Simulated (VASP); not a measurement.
**RuPb: single point with PBE**

The system is RuPb.

```
Pb Ru
1.0
     7.52377    0.00000    0.00000
     0.00000    4.43461    0.00000
     0.00000    0.00000    5.82312
Pb Ru
4 4
Direct
  0.17987 0.24658 0.12807
  0.32351 0.75044 0.62854
  0.67872 0.24905 0.37439
  0.81968 0.74934 0.86998
  0.03325 0.25110 0.61542
  0.46782 0.75066 0.11503
  0.53521 0.24873 0.87927
  0.96409 0.75860 0.38688
```

The cell was built by a generator and needn't be a form met in nature.

* Program: VASP 6.6.1
* Task: single point
* Functional: PBE
* Potentials or basis: VASP PAW PBE potentials, release 64 (Pb_d, Ru_pv)
* Cutoff: 520 eV
* k mesh: 2 × 3 × 3
* Occupations: gaussian, width 0.1 eV
* Spin: no spin polarisation

```
Pressure               : -11.8 GPa
Largest force          : 0.875 eV/Å
Band gap on the k mesh : none (metal or under the smearing width)
```

Forces on the atoms (eV/Å):
```
Pb  -0.023  0.029 -0.144
Pb  -0.004 -0.021 -0.187
Pb  -0.071  0.013  0.119
Pb   0.050  0.001  0.184
Ru  -0.547  0.079 -0.678
Ru   0.565 -0.041 -0.639
Ru  -0.538  0.005  0.683
Ru   0.569 -0.065  0.662
```

Stress tensor (GPa, compression positive):
```
 -9.73   0.05  -0.12
  0.05 -13.31  -0.02
 -0.12  -0.02 -12.43
```

Levels at points of the mesh, in eV from the Fermi level:
```tsv
k point	band 53	band 54	band 55	band 56	band 57	band 58	band 59	band 60
(0.00, 0.00, 0.00)	-0.54	-0.49	-0.26	-0.13	0.11	0.24	0.41	1.25
(0.50, 0.00, 0.00)	-0.25	-0.24	-0.05	-0.02	0.02	0.06	0.62	0.63
```

It took 6.9 min on 1 thread of Intel(R) Xeon(R) Platinum 8375C CPU @ 2.90GHz (Ice Lake), with other jobs on the host, peak memory 0.34 GiB.

Caveat: the k mesh is coarse (spacing up to 0.47 Å⁻¹), so the values aren't converged. Spin-orbit coupling is left out, which matters for the levels of Pb.
